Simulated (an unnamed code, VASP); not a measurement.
**BaH2: VASP beside the unnamed code**

Wanted: the spread between two codes on one cell, functional and k mesh. The cell is generated by rule, not measured, and may not be a known phase. The cell is taken from a series of VASP runs on this material, whose earlier steps may have relaxed, scaled or displaced it; both programs get it as it stands.

Program: the unnamed code. Level of theory: plane waves, with VASP 6.6.1 beside it; single point at PBEsol, band structure at PBEsol, spin-orbit coupling and band structure at PBEsol. Results are calculated unless marked as measured.

The structure was built from a prototype and need not be the compound's stable phase.

### 1. The starting structure

The structure is trigonal, space group P-3m1 (No. 164). The conventional cell has a = 3.889 Å, b = 3.889 Å, c = 6.075 Å, α = 90.00°, β = 90.00°, γ = 120.00°. Nearest to Ba lie 6 H at 2.53 Å. Nearest to H lie 3 Ba at 2.53 Å. Farther neighbours are not listed.

Coordinates:

```cif
data_structure
_symmetry_space_group_name_H-M 'P 1'
_symmetry_Int_Tables_number 1
_cell_length_a 3.8891
_cell_length_b 3.8891
_cell_length_c 6.0754
_cell_angle_alpha 90.000
_cell_angle_beta 90.000
_cell_angle_gamma 120.000
_cell_volume 79.58
loop_
_atom_site_label
_atom_site_type_symbol
_atom_site_fract_x
_atom_site_fract_y
_atom_site_fract_z
_atom_site_occupancy
Ba1 Ba 0.00000 0.00000 0.00000 1
H2 H 0.33333 0.66667 0.19337 1
H3 H 0.66667 0.33333 0.80663 1
```

### 2. VASP: single point, PBEsol

A single point gives forces, pressure and levels at one fixed geometry, so differences don't come from the geometry; what else differs is listed under the comparison.

Lines of VASP's logs that name or quote its potential files are left out.

INCAR reads:

```
SYSTEM = BaH2
PREC = Accurate
ENCUT = 400
EDIFF = 1E-08
NELM = 100
ISMEAR = 0
SIGMA = 0.02
LREAL = .FALSE.
ALGO = Normal
GGA = PS
NBANDS = 12
LORBIT = 11
LWAVE = .FALSE.
LCHARG = .FALSE.
KPAR = 4
```

POSCAR reads:

```
BaH2
1.0
    3.8890879980      0.0000000000      0.0000000000
   -1.9445439990      3.3680490030      0.0000000000
    0.0000000000      0.0000000000      6.0754300000
Ba H
1 2
Direct
    0.0000000000      0.0000000000      0.0000000000
    0.3333333330      0.6666666670      0.1933749905
    0.6666666670      0.3333333330      0.8066250095
```

KPOINTS reads:

```
Automatic mesh
0
Gamma
8 8 6
0 0 0
```

KPOINTS_OPT reads:

```
points round the band edges
26
Reciprocal
  0.5000000000   0.0000000000   0.5000000000 1
  0.5000000000   0.0000000000   0.5000000000 1
  0.4950482594   0.0024758703   0.5000000000 1
  0.5049517406  -0.0024758703   0.5000000000 1
  0.5000000000  -0.0042883332   0.5000000000 1
  0.5000000000   0.0042883332   0.5000000000 1
  0.5000000000   0.0000000000   0.4922645223 1
  0.5000000000   0.0000000000   0.5077354777 1
  0.4814309726   0.0092845137   0.5000000000 1
  0.5185690274  -0.0092845137   0.5000000000 1
  0.5000000000  -0.0160812494   0.5000000000 1
  0.5000000000   0.0160812494   0.5000000000 1
  0.5000000000   0.0000000000   0.4709919585 1
  0.5000000000   0.0000000000   0.5290080415 1
  0.4950482594   0.0024758703   0.5000000000 1
  0.5049517406  -0.0024758703   0.5000000000 1
  0.5000000000  -0.0042883332   0.5000000000 1
  0.5000000000   0.0042883332   0.5000000000 1
  0.5000000000   0.0000000000   0.4922645223 1
  0.5000000000   0.0000000000   0.5077354777 1
  0.4814309726   0.0092845137   0.5000000000 1
  0.5185690274  -0.0092845137   0.5000000000 1
  0.5000000000  -0.0160812494   0.5000000000 1
  0.5000000000   0.0160812494   0.5000000000 1
  0.5000000000   0.0000000000   0.4709919585 1
  0.5000000000   0.0000000000   0.5290080415 1
```

PAW data sets: Ba_sv and H (PBE family, release 64).

Started as:

```bash
mpirun -np 4 vasp_std
```

Numbers of over 12 decimals in the logs are rounded to 6 here.

What it wrote:

```text
[banner, memory and clock lines left out]
running    4 mpi-ranks, on    1 nodes
 distrk:  each k-point on    1 cores,    4 groups
 distr:  one band on    1 cores,    1 groups

 POSCAR found type information on POSCAR BaH
 POSCAR found :  2 types and       3 ions
|                                                                             |
|               ----> ADVICE to this user running VASP <----                  |
|                                                                             |
|     You enforced a specific xc type in the INCAR file but a different       |
|     [... a line on the potential file left out ...]
|     I HOPE YOU KNOW WHAT YOU ARE DOING!                                     |
|                                                                             |

 LDA part: xc-table for (Slater+PW92), standard interpolation
 POSCAR, INCAR and KPOINTS ok, starting setup
 FFT: planning ... GRIDC
 FFT: planning ... GRID_SOFT
 FFT: planning ... GRID
 WAVECAR not read
 entering main loop
       N       E                     dE             d eps       ncg     rms          rms(c)
DAV:   1     0.570359492296E+02    0.57036E+02   -0.43145E+03  1200   0.666E+02
DAV:   2    -0.650898638632E+01   -0.63545E+02   -0.60437E+02  1528   0.139E+02
DAV:   3    -0.103092191517E+02   -0.38002E+01   -0.37827E+01  1584   0.379E+01
DAV:   4    -0.104346284042E+02   -0.12541E+00   -0.12535E+00  1692   0.618E+00
DAV:   5    -0.104375359877E+02   -0.29076E-02   -0.29075E-02  1656   0.767E-01    0.621E+00
DAV:   6    -0.942439096999E+01    0.10131E+01   -0.76444E-01  1420   0.397E+00    0.336E+00
DAV:   7    -0.909029661776E+01    0.33409E+00   -0.11109E+00  1460   0.435E+00    0.749E-01
DAV:   8    -0.910608804864E+01   -0.15791E-01   -0.71614E-02  1360   0.140E+00    0.245E-01
DAV:   9    -0.911428248139E+01   -0.81944E-02   -0.24339E-02  1336   0.689E-01    0.163E-01
DAV:  10    -0.911473121128E+01   -0.44873E-03   -0.16018E-03  1416   0.169E-01    0.385E-02
DAV:  11    -0.911537716497E+01   -0.64595E-03   -0.66439E-04  1316   0.114E-01    0.360E-02
DAV:  12    -0.911540558586E+01   -0.28421E-04   -0.16443E-04  1472   0.556E-02    0.352E-03
DAV:  13    -0.911541118718E+01   -0.56013E-05   -0.13663E-05  1392   0.170E-02    0.599E-03
DAV:  14    -0.911541172440E+01   -0.53721E-06   -0.12068E-06  1560   0.646E-03    0.558E-04
DAV:  15    -0.911541178620E+01   -0.61801E-07   -0.10482E-07  1520   0.175E-03    0.455E-04
DAV:  16    -0.911541177638E+01    0.98177E-08   -0.12012E-08  1444   0.591E-04
   1 F= -.91154118E+01 E0= -.91154118E+01  d E =-.947193E-38
 Start KPOINTS_OPT (optional k-point list driver)
k-point batch [1-26\26]
       N       E                     dE             ncg
DAV:   1    -0.173867527282E+04   -0.11145E+05      624
DAV:   2    -0.318568889974E+04   -0.14470E+04      792
DAV:   3    -0.326000278794E+04   -0.74314E+02      816
DAV:   4    -0.326188815327E+04   -0.18854E+01      940
DAV:   5    -0.326192949173E+04   -0.41338E-01      860
DAV:   6    -0.326192999572E+04   -0.50400E-03      976
DAV:   7    -0.326192999774E+04   -0.20168E-05      852
DAV:   8    -0.326192999774E+04   -0.53842E-08      932
```

OUTCAR, selected parts (step 2):

```text
ion  position               nearest neighbor table
   1  0.000  0.000  0.000-   2 2.53   3 2.53   2 2.53   3 2.53   3 2.53   2 2.53
   2  0.333  0.667  0.193-   1 2.53   1 2.53   1 2.53
   3  0.667  0.333  0.807-   1 2.53   1 2.53   1 2.53

  LATTYP: Found a hexagonal cell.
 ALAT       =     3.8890879980
 C/A-ratio  =     1.5621734461

 Subroutine GETGRP returns: Found 12 space group operations
 (whereof 12 operations were pure point group operations)

The static configuration has the point symmetry D_3d.

 Found     50 irreducible k-points:

   k-points           NKPTS =     50   k-points in BZ     NKDIM =     50   number of bands    NBANDS=     12

   dimension x,y,z NGX =    28 NGY =   28 NGZ =   40
   dimension x,y,z NGXF=    56 NGYF=   56 NGZF=   80

   ENCUT  =  400.0 eV  29.40 Ry    5.42 a.u.   6.34  6.34  9.91*2*pi/ulx,y,z

   NELECT =      12.0000    total number of electrons

 k-points in reciprocal lattice and weights: Automatic mesh
   0.00000000  0.00000000  0.00000000       0.003
   0.12500000 -0.00000000  0.00000000       0.016
   0.25000000 -0.00000000  0.00000000       0.016
   0.37500000 -0.00000000  0.00000000       0.016
   0.50000000 -0.00000000  0.00000000       0.008
   0.12500000  0.12500000  0.00000000       0.016
   0.25000000  0.12500000  0.00000000       0.031
   0.37500000  0.12500000  0.00000000       0.031
   0.25000000  0.25000000  0.00000000       0.016
[...]
0.25000000  0.25000000  0.50000000       0.016
   0.37500000  0.25000000  0.50000000       0.016

 average (electrostatic) potential at core
       1 -39.6586       2 -34.1014       3 -34.1014

 E-fermi :  -0.7296

 k-point     1 :       0.0000    0.0000    0.0000
  band No.  band energies     occupation
    ...
      2     -13.2162      2.00000
      3     -12.4605      2.00000
      4     -12.4605      2.00000
      5      -3.9390      2.00000
      6      -1.1357      2.00000
      7       0.9352      0.00000
      8       2.7955      0.00000
      9       2.7955      0.00000
     10       5.4992      0.00000
     11       5.4992      0.00000
    ...

 k-point     2 :       0.1250   -0.0000    0.0000
  band No.  band energies     occupation
    ...
      2     -13.1768      2.00000
      3     -12.6896      2.00000
      4     -12.5039      2.00000
      5      -3.5875      2.00000
      6      -1.4971      2.00000
      7       1.1786      0.00000
      8       2.5632      0.00000
      9       3.1801      0.00000
     10       5.2896      0.00000
     11       5.3284      0.00000
    ...

 k-point     3 :       0.2500   -0.0000    0.0000
  band No.  band energies     occupation
    ...
      2     -13.1934      2.00000
      3     -13.0746      2.00000
      4     -12.6061      2.00000
      5      -2.9405      2.00000
      6      -1.9961      2.00000
      7       1.5935      0.00000
      8       2.1697      0.00000
      9       4.2480      0.00000
     10       4.9019      0.00000
     11       5.0636      0.00000
    ...

  Total        3.0681604      3.0681604     -0.2381974      0.0000000      0.0000000      0.0000000
  in kB       61.7711168     61.7711168     -4.7956159      0.0000000      0.0000000      0.0000000
  external PRESSURE =      39.5822059 kB  Pullay stress =       0.0000000 kB

  energy-cutoff  :      400.00
  volume of cell :       79.58
      direct lattice vectors                 reciprocal lattice vectors
     3.889087998  0.000000000  0.000000000     0.257129692  0.148453897  0.000000000
    -1.944543999  3.368049003  0.000000000     0.000000000  0.296907794  0.000000000
     0.000000000  0.000000000  6.075430000     0.000000000  0.000000000  0.164597403

 POSITION                                       TOTAL-FORCE (eV/Angst)
 -----------------------------------------------------------------------------------
      0.00000      0.00000      0.00000         0.000000      0.000000      0.000000
     -0.00000      2.24537      1.17484         0.000000      0.000000     -0.000198
      1.94454      1.12268      4.90059        -0.000000     -0.000000      0.000198
 -----------------------------------------------------------------------------------
    total drift:                               -0.000000     -0.000000     -0.000000

  FREE ENERGIE OF THE ION-ELECTRON SYSTEM (eV)
  ---------------------------------------------------
  free  energy   TOTEN  =        -9.1154117764 eV

  energy  without entropy=       -9.1154117764  energy(sigma->0) =       -9.11541178

 total charge
# of ion       s       p       d       tot
------------------------------------------
    1        2.033   5.605   0.317   7.956
    2        0.528   0.002   0.000   0.530
    3        0.528   0.002   0.000   0.530
--------------------------------------------------
tot          3.089   5.609   0.317   9.015

[... 3 further parts left out ...]
```

Harder data sets than Ba_sv exist (the GW ones), and pressures, volumes and forces can shift noticeably with them.

### 3. The unnamed code: single point, PBEsol

The unnamed code runs on its default PAW (the set named soft_2) files.

The same cell, functional, mesh and smearing now go to the unnamed code, which takes its cutoff from its data sets.

input.yaml reads:

```yaml
crystal:
  lattice:
    - [3.889087998, 0.0, 0.0]
    - [-1.944543999, 3.368049003, 0.0]
    - [0.0, 0.0, 6.07543]
  atoms:
    - { symbol: Ba, position: [0.0, 0.0, 0.0] }
    - { symbol: H, position: [0.333333333, 0.666666667, 0.1933749905] }
    - { symbol: H, position: [0.666666667, 0.333333333, 0.8066250095] }
hamiltonian:
  xc: pbesol
  pseudopotentials: { kind: paw }
kpoints:
  mp_grid: { grid: [8, 8, 6] }
scf:
  occupations: { method: gaussian, width: 0.02 }
  n_extra_bands: 4
output:
  forces: true
  stress: true
  eigenvalues: true
```

Started as:

```bash
dft run input.yaml --threads 2 --pin off --max-ram 4608MiB --backend cpu --events-out ev --progress --plain --runs-dir out
```

What it wrote:

```text
scf.n_extra_bands = 4 over 6 filled bands (N_el = 12.0): the run solves 10 bands
Engine: dft, aarch64-unknown-linux-gnu
Pseudopotentials: kind: paw
Pseudopotential: Ba, paw, valence charge 10, recommended cutoff 420 eV (normal), Ba.paw
Pseudopotential: H, paw, valence charge 1, recommended cutoff 420 eV (normal), H.paw
Functional definition: PBEsol
  exchange = pbesol_x
  correlation = pbesol_c
Crystal: 3 atoms, lattice volume = 79.580 Å³
Basis set: ecut = 420 eV, 1545 PW (Γ), exchange–correlation on 54×54×90 points (8 copies of the dense FFT grid, shifted against one another)
Bands: 10, of which v1, the nominal top of the filled ones, is band 6 counted from 1 (5 counted from 0)
Symmetry: 12 space group operations
Space group: P-3m1 (ITA 164), of the structure as read, at distance tolerance 4.3e-5 Å
k-points: 50 of 384
Non-local potential: Ba, projectors of the file, l = 0: 3, l = 1: 2, l = 2: 2, l = 3: 2
Non-local potential: H, projectors of the file, l = 0: 2, l = 1: 1
PAW form: soft (Blöchl's): semilocal exchange-correlation on the pseudo side does not see the compensation charge
PAW frozen core: Ba, regenerated for the run's functional, and the local potential with it (the file was generated under x = pbe(κ = 0.804, μ = 0.219515), c = pbe(β = 0.066725))
PAW one-centre angular grid: Ba, 194 points (default); XC on 64 Gauss nodes
PAW one-centre angular grid: H, 110 points (default); XC on 64 Gauss nodes
Initial density: superposition of atomic densities (neutral atoms: chi_scale 0, normalization atom), corrected by the library's trained network
Initial wavefunctions: pseudopotential atomic-orbital guess
Functional: x = pbesol(κ = 0.804, μ = 0.123457), c = pbesol(β = 0.046)
SCF iter   1: F=—  HF=-5894.392082 eV  |F-HF|=—  |Δ(HF+E_count)|=         —  Δρ=2.71e-3  dr2=4.77e-3  ethr=1.77e-3  ⟨swp⟩=9.2  Hψ=5038  notcnv=0
preconditioner: auto → none  [insulator: Δε(μ)=1.455 eV  Ē_g=11.944 eV  σ=0.020 eV  W_gap=1.00  n_scr=8 (ndim 8)  ℏωp=13.2 eV  f_vac=0.224  D(μ)=0.00/eV (n_scr^D=0)  ε∞_Penn≈2.2]
SCF iter   2: F=—  HF=-5894.391891 eV  |F-HF|=—  |Δ(HF+E_count)|=   1.91e-4  Δρ=9.69e-4  dr2=3.84e-4  ethr=3.97e-5  ⟨swp⟩=3.6  Hψ=1424  notcnv=0
SCF iter   3: F=—  HF=-5894.392269 eV  |F-HF|=—  |Δ(HF+E_count)|=   3.79e-4  Δρ=3.38e-4  dr2=4.08e-5  ethr=3.20e-6  ⟨swp⟩=2.2  Hψ=810  notcnv=0
SCF iter   4: F=—  HF=-5894.392345 eV  |F-HF|=—  |Δ(HF+E_count)|=   7.56e-5  Δρ=2.69e-5  dr2=5.60e-7  ethr=3.40e-7  ⟨swp⟩=2.8  Hψ=856  notcnv=0
iter 5 did not close the SCF: its close was put off for the readings that it lacked (scf_convergence_deferred on its scf_iter line)
SCF iter   5: F=-5894.392346 eV  HF=-5894.392346 eV  |F-HF|=9.10e-8  |Δ(HF+E_count)|=   1.54e-6  Δρ=5.45e-6  dr2=2.57e-8  ethr=4.66e-9  ⟨swp⟩=2.4  Hψ=777  notcnv=0
SCF iter   6: F=-5894.392346 eV  HF=-5894.392346 eV  |F-HF|=2.97e-9  |Δ(HF+E_count)|=   1.05e-7  Δρ=1.00e-6  dr2=7.63e-10  ethr=2.14e-10  ⟨swp⟩=3.6  Hψ=2436  notcnv=0
SCF 1 converged in 6 iterations: F = -5894.392346 eV  dr2 = 7.63e-10
  greatest PAW one-centre occupation: 0.957 electrons in one spin orbital (limit 2), on the Ba atom at site 0 (counted from 0), in its partial waves of l = 0
SCF converged after 6 iterations
Free energy (F): -5894.392346 eV
Harris-Foulkes:  -5894.392346 eV  (|F-HF|=2.97e-9)
Internal energy: -5894.392346 eV  (E = F + TS)
E sigma→0 (E₀):  -5894.392346 eV
Fermi energy:    3.156753 eV
--- Per-component energies (eV) ---
  E_band       = -102.269405
  E_kinetic    = 197.346906
  E_local      = -582.133154  (includes V_loc(G=0)·N_el)
  E_nonlocal   = 61.304126
  E_hartree    = 209.380834
  E_xc         = -185.136078
  E_vxc        = -159.305408  (∫ρ·V_xc dr)
  E_paw        = -5141.506793  (= ΣΔE_a)
  E_vpaw       = -38.241137  (= ΣTr[D̂ρ^β])
  E_aug_tail   = -0.002334  (compensation charges beyond the density's cutoff)
  E_ewald      = -453.797287
  E_core_change = 0.151433  (= ΣΔE_core)
  E_smearing   = -0.000000  (= −TS)
  E_closure    = 0.000000  (closes the sum)
  Σ components = -5894.392346   (vs F -5894.392346, Δ=0.00e0)
--- Forces (eV/Å), atoms counted from 1 ---
  atom   1  Ba     0.00000000     0.00000000     0.00000000
  atom   2  H     -0.00000000     0.00000000    -0.06090833
  atom   3  H      0.00000000    -0.00000000     0.06090833
  max |Σ_I F_I| component: 1.15e-31 eV/Å
--- Stress (GPa, compression-positive) ---
        5.577802      -0.000000       0.000000
       -0.000000       5.577802       0.000000
        0.000000      -0.000000      -0.562319
  P = ⅓ Tr σ = 3.5311 GPa (35.311 kbar)
--- Band table (eV; the first three rows and the last of 50) ---
  k-point 0: bands = ["-24.4221", "-9.7854", "-9.0330", "-9.0330", "-0.5438", "2.1237", "4.3314", "6.2035", "6.2035", "8.5006"]
  k-point 1: bands = ["-24.4221", "-9.7883", "-9.0330", "-9.0330", "-0.4940", "2.0003", "4.5711", "6.2068", "6.2068", "8.1262"]
  k-point 2: bands = ["-24.4220", "-9.7942", "-9.0328", "-9.0328", "-0.3854", "1.7733", "5.1659", "6.2136", "6.2136", "7.2412"]
  k-point 49: bands = ["-24.2476", "-10.1484", "-9.7851", "-9.4751", "0.8201", "1.5729", "4.9709", "5.9858", "7.7016", "9.0075"]
```

Wall time 2.8 s (2 threads of Arm Neoverse N1, shared host); peak memory 0.33 GiB; 5 s of CPU time.

The run ends at a pressure of 3.53 GPa, with forces up to 0.061 eV/Å.

### 4. Comparison

Known differences besides the potentials themselves: the cutoff is 420 eV in the unnamed code and 400 eV in VASP; the unnamed code makes its cores anew for this functional, VASP keeps those of its PBE data sets; VASP leaves aspherical gradient terms in its spheres out (LASPH is not set), the unnamed code keeps them. Total energies have different zeros and are not compared.

Compared:

```
              quantity  unnamed  VASP  difference
        pressure (GPa)    3.53   3.96       -0.43
gap on the k mesh (eV)   1.502  1.406      +0.096
```

At this near-relaxed geometry the largest component of a force difference is 61 meV/Å. A gap on the mesh is an upper bound, since the band edges may lie between its points.

### 5. Other set-ups

Further runs change the set-up of one program: the unnamed code's method, potentials or start, or VASP's data sets, cutoff or form of LDA. The table gives the unnamed code less VASP for each quantity, since a change that brings one quantity closer may part another.

```
                                       run  r.m.s. force difference (meV/Å)  pressure (GPa)  gap on the k mesh (eV)
                                  as above                               29           -0.43                   0.096
                      cores kept as stored                               28           -0.42                   0.094
        unnamed's all-electron LAPW method                               29           -0.43                   0.098
  the unnamed code's larger PAW set (cutoff 1000 eV)                               29           -0.43                   0.100
norm-conserving potentials (cutoff 980 eV)                               30           -0.45                    0.10
```

Wall times of the further runs, in the table's order: the unnamed code 3.4 s, the unnamed code 11 s, the unnamed code 12 s and the unnamed code 8.1 s, on 2 threads of Arm Neoverse N1, shared host.

(Continued in part 2 of 3.)

[Lines on the potential files, build, host, timing and source positions are cut from VASP's logs without a mark.]

[Logs are printed without paths, hosts, clocks, repeated set-up lines and the standing remarks that a program may print on its own settings, such as how far it seeks lower states.]

[Hosts, paths, dates, database ids (printed as entryN), source tags and the programs' standing remarks are cut or masked in the printed files.]
